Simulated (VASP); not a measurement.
# LiLa3Mg3 in VASP: single point with PBEsol

Aim: the single point of LiLa3Mg3 with PBEsol.

Everything below comes from runs of VASP 6.6.1. Logs are shortened: lines on timing, memory, paths and dates and some standing lists are left out, and cuts for length are marked.

## 1. The cell of the first run

The cell holds a slab with vacuum, 7 atoms: a = 3.906 Å, b = 5.523 Å, c = 24.523 Å, α = 90.00°, β = 90.00°, γ = 90.00°.

## 2. Single point, PBEsol

File INCAR:

```
PREC = Accurate
ENCUT = 800
EDIFF = 1E-6
ISMEAR = 0
SIGMA = 0.1
LREAL = F
LASPH = T
NELM = 300
ALGO = Normal
ISIF = 2
LWAVE = F
LCHARG = T
LDIPOL = T
IDIPOL = 3
DIPOL = 0.5 0.5 0.489
GGA = PS
LVHAR = T
LVACPOTAV = T
NBANDS = 30
GGA_COMPAT = F
LMAXMIX = 6
NELMDL = -8
AMIX = 0.1
BMIX = 1E-4
AMIX_MAG = 0.4
BMIX_MAG = 1E-4
KPAR = 4
```

File KPOINTS:

```
regular mesh
0
Gamma
  7 5 1
```

File POSCAR:

```
LiLa3Mg3
1.0
    3.9055988391      0.0000000000      0.0000000000
    0.0000000000      5.5233508475      0.0000000000
    0.0000000000      0.0000000000     24.5233508475
La Mg Li
3 3 1
Direct
    0.0000000000      0.5000000000      0.3466084244
    0.0000000000      0.0000000000      0.4570439879
    0.0000000000      0.5000000000      0.5638288370
    0.5000000000      0.0000000000      0.3466084244
    0.5000000000      0.5000000000      0.4552723352
    0.5000000000      0.0000000000      0.5678825376
    0.7500000000      0.5000000000      0.6890704674
```

Potentials or basis: VASP PAW PBE potentials, release 64 (La, Mg, Li_sv).

Command:

```
$ cat potpaw_PBE.64/La/POTCAR potpaw_PBE.64/Mg/POTCAR potpaw_PBE.64/Li_sv/POTCAR > POTCAR
$ mpirun -np 4 vasp_std > vasp.out
```

OUTCAR:

```text
PREC = Accurate
   ENCUT = 800
   EDIFF = 1E-6
   ISMEAR = 0
   LREAL = F
   LASPH = T
   NELM = 300
   ISIF = 2
   GGA = PS
   NELMDL = -8
   AMIX = 0.1
   AMIX_MAG = 0.4

 ion  position               nearest neighbor table
   1  0.000  0.500  0.347-   5 3.30   5 3.30   4 3.38   4 3.38   4 3.38   4 3.38
   2  0.000  0.000  0.457-   4 3.34   4 3.34   6 3.35   6 3.35   5 3.38   5 3.38   5 3.38   5 3.38

   3  0.000  0.500  0.564-   5 3.30   5 3.30   6 3.38   6 3.38   6 3.38   6 3.38
   4  0.500  0.000  0.347-   2 3.34   2 3.34   1 3.38   1 3.38   1 3.38   1 3.38
   5  0.500  0.500  0.455-   3 3.30   3 3.30   1 3.30   1 3.30   2 3.38   2 3.38   2 3.38   2 3.38

   6  0.500  0.000  0.568-   2 3.35   2 3.35   3 3.38   3 3.38   3 3.38   3 3.38
   7  0.750  0.500  0.689-

  LATTYP: Found a simple orthorhombic cell.
 ALAT       =     3.9055988391
 B/A-ratio  =     1.4142135624
 C/A-ratio  =     6.2790245127

  Lattice vectors:

 A1 = (   3.9055988391,   0.0000000000,   0.0000000000)
 A2 = (   0.0000000000,   5.5233508475,   0.0000000000)
 A3 = (   0.0000000000,   0.0000000000,  24.5233508475)

Analysis of symmetry for initial positions (statically):
=====================================================================
 Subroutine PRICEL returns:
 Original cell was already a primitive cell.

 Routine SETGRP: Setting up the symmetry group for a
 simple orthorhombic supercell.

 Subroutine GETGRP returns: Found  2 space group operations
 (whereof  2 operations were pure point group operations)
 out of a pool of  8 trial point group operations.

The static configuration has the point symmetry C_1h.

Analysis of symmetry for dynamics (positions and initial velocities):
=====================================================================
 Subroutine PRICEL returns:
 Original cell was already a primitive cell.

 Routine SETGRP: Setting up the symmetry group for a
 simple orthorhombic supercell.

 Subroutine GETGRP returns: Found  2 space group operations
 (whereof  2 operations were pure point group operations)
 out of a pool of  8 trial point group operations.

The dynamic configuration has the point symmetry C_1h.

 Subroutine INISYM returns: Found  2 space group operations
 (whereof  2 operations are pure point group operations),
 and found     1 'primitive' translations

----------------------------------------------------------------------------------------

                                     Primitive cell

  volume of cell :     529.0175

  direct lattice vectors                    reciprocal lattice vectors
     3.905598839  0.000000000  0.000000000     0.256042682  0.000000000  0.000000000
     0.000000000  5.523350847  0.000000000     0.000000000  0.181049516  0.000000000
     0.000000000  0.000000000 24.523350848     0.000000000  0.000000000  0.040777462

  length of vectors
     3.905598839  5.523350847 24.523350848     0.256042682  0.181049516  0.040777462

  position of ions in fractional coordinates (direct lattice)
     0.000000000  0.500000000  0.346608424
     0.000000000  0.000000000  0.457043988
     0.000000000  0.500000000  0.563828837
     0.500000000  0.000000000  0.346608424
     0.500000000  0.500000000  0.455272335
     0.500000000  0.000000000  0.567882538
     0.750000000  0.500000000  0.689070467

  ion indices of the primitive-cell ions
   primitive index   ion index
                 1           1
                 2           2
                 3           3
                 4           4
                 5           5
                 6           6
                 7           7

----------------------------------------------------------------------------------------

 KPOINTS: regular mesh

Automatic generation of k-mesh.
 Grid dimensions read from file:
 generate k-points for:    7    5    1

 Generating k-lattice:

  Cartesian coordinates                     Fractional coordinates (reciprocal lattice)
     0.036577526  0.000000000  0.000000000     0.142857143  0.000000000  0.000000000
     0.000000000  0.036209903  0.000000000     0.000000000  0.200000000  0.000000000
     0.000000000  0.000000000  0.040777462     0.000000000  0.000000000  1.000000000

  Length of vectors
     0.036577526  0.036209903  0.040777462

  Shift w.r.t. Gamma in fractional coordinates (k-lattice)
     0.000000000  0.000000000  0.000000000

 Subroutine IBZKPT returns following result:
 ===========================================

 Found     12 irreducible k-points:

 Following reciprocal coordinates:
            Coordinates               Weight
  0.000000  0.000000  0.000000      1.000000
  0.142857  0.000000  0.000000      2.000000
  0.285714  0.000000  0.000000      2.000000
  0.428571  0.000000  0.000000      2.000000
  0.000000  0.200000  0.000000      2.000000
  0.142857  0.200000  0.000000      4.000000
  0.285714  0.200000  0.000000      4.000000
  0.428571  0.200000  0.000000      4.000000
  0.000000  0.400000  0.000000      2.000000
  0.142857  0.400000  0.000000      4.000000
  0.285714  0.400000  0.000000      4.000000
  0.428571  0.400000  0.000000      4.000000
   k-points           NKPTS =     12   k-points in BZ     NKDIM =     12   number of bands    NBANDS=     30
   number of dos      NEDOS =    301   number of ions     NIONS =      7
   total plane-waves  NPLWV = 466560
   dimension x,y,z NGX =    36 NGY =   54 NGZ =  240
   dimension x,y,z NGXF=    72 NGYF=  108 NGZF=  480
   ions per type =               3   3   1
   NGX,Y,Z   is equivalent  to a cutoff of  15.32, 16.25, 16.27 a.u.
   NGXF,Y,Z  is equivalent  to a cutoff of  30.65, 32.51, 32.54 a.u.
 SYSTEM =  unknown system
   PREC   = accura    normal or accurate (medium, high low for compatibility)
   ISTART =      0    job   : 0-new  1-cont  2-samecut
   ICHARG =      2    charge: 1-file 2-atom 10-const
   ISPIN  =      1    spin polarized calculation?
   LNONCOLLINEAR =      F non collinear calculations
   LSORBIT =      F    spin-orbit coupling
   LASPH  =      T    aspherical Exc in radial PAW
   ENCUT  =  800.0 eV  58.80 Ry    7.67 a.u.   9.01 12.74 56.56*2*pi/ulx,y,z
   NELM   =    300;   NELMIN=  2; NELMDL= -8     # of ELM steps
   EDIFF  = 0.1E-05   stopping-criterion for ELM
   LREAL  =      F    real-space projection
   EDIFFG = 0.1E-04   stopping-criterion for IOM
   NSW    =      0    number of steps for IOM
   IBRION =     -1    ionic relax: 0-MD 1-quasi-New 2-CG
   NFREE  =      0    steps in history (QN), initial steepest desc. (CG)
   ISIF   =      2    stress and relaxation
   ISYM   =      2    0-nonsym 1-usesym 2-fastsym
   POTIM  = 0.5000    time-step for ionic-motion
   TEBEG  =    0.0;   TEEND  =   0.0 temperature during run
   PSTRESS=    0.0 pullay stress
   NELECT =      42.0000    total number of electrons
   NUPDOWN=      -1.0000    fix difference up-down
   EMIN   =  10.00;   EMAX   =-10.00  energy-range for DOS
   EFERMI =   0.00;   METHOD = LEGACY
   ISMEAR =     0;   SIGMA  =   0.10  broadening in eV -4-tet -1-fermi 0-gaus
   EFERMI_NEDOS =   21; number of points for ismear=-14 and -15
   IALGO  =     38    algorithm
   IMIX   =      4    mixing-type and parameters
     AMIX     =   0.10;   BMIX     =  0.00
     AMIX_MAG =   0.40;   BMIX_MAG =  0.00
  volume/ion in A,a.u.               =      75.57       510.00
  Fermi-wavevector in a.u.,A,eV,Ry     =   0.703614  1.329638  6.735875  0.495073
  Thomas-Fermi vector in A             =   1.788633
   LORBIT       =      0    0 simple, 1 ext, 2 COOP (PROOUT), +10 PAW based schemes
   GGA     = PS    functional components
   LHFCALC =     F    Hartree Fock is set to
   AEXX    =    0.0000 exact exchange contribution
   IVDW    =     0    specifies the selected vdW correction
   LEPSILON=     F    determine dielectric tensor
   LRPA    =     F    only Hartree local field effects (RPA)
 non-spin polarized calculation
 Gauss-broadening in eV      SIGMA  =   0.10
  energy-cutoff  :      800.00
  volume of cell :      529.02
 maximum number of plane-waves:     27251
   NGX = 19   NGY = 25   NGZ =113

 dipolmoment           0.000000      0.000000      0.176360 electrons x Angstroem

 number of electron      41.9999998 magnetization

 dipolmoment           0.000000      0.000000     -0.070365 electrons x Angstroem

 Free energy of the ion-electron system (eV)
  ---------------------------------------------------
  ext. energy  EPLUGINS =         0.00000000
  ---------------------------------------------------
  free energy    TOTEN  =       -21.04001275 eV

  energy without entropy =      -21.02738458  energy(sigma->0) =      -21.03369867

 E-fermi :   0.1753     XC(G=0):  -4.3006

 val. band max:        0.1155755811   @ k =   0.1429   0.0000   0.0000
 cond. band min:       0.2013225468   @ k =   0.0000   0.4000   0.0000
 fundamental gap:      0.0857469657
 Fermi energy:         0.1752952991

 k-point     1 :       0.0000    0.0000    0.0000
  band No.  band energies     occupation
      1     -47.2986      2.00000
      2     -33.0226      2.00000
      3     -32.7892      2.00000
      4     -32.4898      2.00000
      5     -16.8091      2.00000
      6     -16.7416      2.00000
[... 22 lines left out ...]
     29       1.5985      0.00000
     30       1.6603      0.00000

 k-point     2 :       0.1429    0.0000    0.0000
  band No.  band energies     occupation
      1     -47.2985      2.00000
      2     -33.0152      2.00000
      3     -32.7817      2.00000
      4     -32.4821      2.00000
      5     -16.7969      2.00000
      6     -16.7287      2.00000
[... 22 lines left out ...]
     29       1.5272      0.00000
     30       1.6172      0.00000

 k-point     3 :       0.2857    0.0000    0.0000
  band No.  band energies     occupation
      1     -47.2984      2.00000
      2     -32.9986      2.00000
      3     -32.7649      2.00000
      4     -32.4647      2.00000
      5     -16.7694      2.00000
      6     -16.6995      2.00000
[... 22 lines left out ...]
     29       1.5304      0.00000
     30       1.6380      0.00000

 k-point     4 :       0.4286    0.0000    0.0000
  band No.  band energies     occupation
      1     -47.2984      2.00000
      2     -32.9851      2.00000
      3     -32.7514      2.00000
      4     -32.4506      2.00000
      5     -16.8601      2.00000
      6     -16.7463      2.00000
[... 22 lines left out ...]
     29       1.5967      0.00000
     30       1.6521      0.00000

 k-point     5 :       0.0000    0.2000    0.0000
  band No.  band energies     occupation
      1     -47.2986      2.00000
      2     -33.0221      2.00000
      3     -32.7882      2.00000
      4     -32.4909      2.00000
      5     -16.8194      2.00000
      6     -16.7590      2.00000
[... 22 lines left out ...]
     29       1.6013      0.00000
     30       1.6396      0.00000
[... 130 lines left out ...]
     29       1.5471      0.00000
     30       1.5932      0.00000

 k-point    10 :       0.1429    0.4000    0.0000
  band No.  band energies     occupation
      1     -47.2985      2.00000
      2     -33.0140      2.00000
      3     -32.7792      2.00000
      4     -32.4849      2.00000
      5     -16.8232      2.00000
      6     -16.7709      2.00000
[... 22 lines left out ...]
     29       1.4946      0.00000
     30       1.5464      0.00000

 k-point    11 :       0.2857    0.4000    0.0000
  band No.  band energies     occupation
      1     -47.2984      2.00000
      2     -32.9974      2.00000
      3     -32.7625      2.00000
      4     -32.4675      2.00000
      5     -16.7930      2.00000
      6     -16.7372      2.00000
[... 22 lines left out ...]
     29       1.5348      0.00000
     30       1.5566      0.00000

 k-point    12 :       0.4286    0.4000    0.0000
  band No.  band energies     occupation
      1     -47.2984      2.00000
      2     -32.9841      2.00000
      3     -32.7490      2.00000
      4     -32.4534      2.00000
      5     -16.8514      2.00000
      6     -16.7681      2.00000
[... 22 lines left out ...]
     29       1.5257      0.00000
     30       1.6027      0.00000

------------------------ aborting loop because EDIFF is reached ----------------------------------------

  FORCE on cell =-STRESS in cart. coord.  units (eV):
  Direction    XX          YY          ZZ          XY          YZ          ZX
  --------------------------------------------------------------------------------------
  -------------------------------------------------------------------------------------
  Total       -2.0122381     -0.6721143      0.2162193      0.0000000      0.0000000     -0.6069957
  in kB       -6.0942446     -2.0355588      0.6548396      0.0000000      0.0000000     -1.8383413
  external PRESSURE =      -2.4916546 kB  Pullay stress =       0.0000000 kB

 VOLUME and BASIS-vectors are now :
 -----------------------------------------------------------------------------
  energy-cutoff  :      800.00
  volume of cell :      529.02
      direct lattice vectors                 reciprocal lattice vectors
     3.905598839  0.000000000  0.000000000     0.256042682  0.000000000  0.000000000
     0.000000000  5.523350847  0.000000000     0.000000000  0.181049516  0.000000000
     0.000000000  0.000000000 24.523350848     0.000000000  0.000000000  0.040777462

 POSITION                                       TOTAL-FORCE (eV/Angst)
 -----------------------------------------------------------------------------------
      0.00000      2.76168      8.50000        -0.002107      0.000000     -0.085908
      0.00000      0.00000     11.20825         0.004079      0.000000      0.127814
      0.00000      2.76168     13.82697         0.205621      0.000000     -0.311858
      1.95280      0.00000      8.50000        -0.000792      0.000000     -0.008536
      1.95280      2.76168     11.16480        -0.009881      0.000000     -0.018063
      1.95280      0.00000     13.92638         0.011123      0.000000      0.293869
      2.92920      2.76168     16.89832        -0.208043      0.000000      0.002682
 -----------------------------------------------------------------------------------
    total drift:                                0.000048      0.000000     -0.000177

  FREE ENERGIE OF THE ION-ELECTRON SYSTEM (eV)
  ---------------------------------------------------
  free  energy   TOTEN  =       -21.0400127548 eV

  energy  without entropy=      -21.0273845819  energy(sigma->0) =      -21.03369867

 vacuum level on the upper side and lower side of the slab         2.835         3.425
```

Run time: 7.4 min. Hardware: 4 MPI ranks of Intel Xeon Platinum 8375C at 2.90GHz (Ice Lake), shared host; peak memory 1.1 GiB.

What came out:

* Free energy: -21.0400 eV
* Largest force: 0.374 eV/Å
* Band gap on the k mesh: zero (bands 21 and 22 overlap by 0.49 eV)

Forces on the atoms (eV/Å):
```
La  -0.002  0.000 -0.086
La   0.004  0.000  0.128
La   0.206  0.000 -0.312
Mg  -0.001  0.000 -0.009
Mg  -0.010  0.000 -0.018
Mg   0.011  0.000  0.294
Li  -0.208  0.000  0.003
```

Levels at points of the mesh, in eV from the Fermi level:
| k point | band 18 | band 19 | band 20 | band 21 | band 22 | band 23 | band 24 | band 25 |
| --- | --- | --- | --- | --- | --- | --- | --- | --- |
| (0.00, 0.00, 0.00) | -0.57 | -0.50 | -0.40 | -0.37 | 0.34 | 0.53 | 0.95 | 0.98 |

Caveat: the PAW data sets were made with another functional, which shifts forces and pressure a little; spin-orbit coupling is left out, which moves the levels of the heavy elements.

The gap in the log of VASP goes by the Fermi energy; the results here count the filled bands.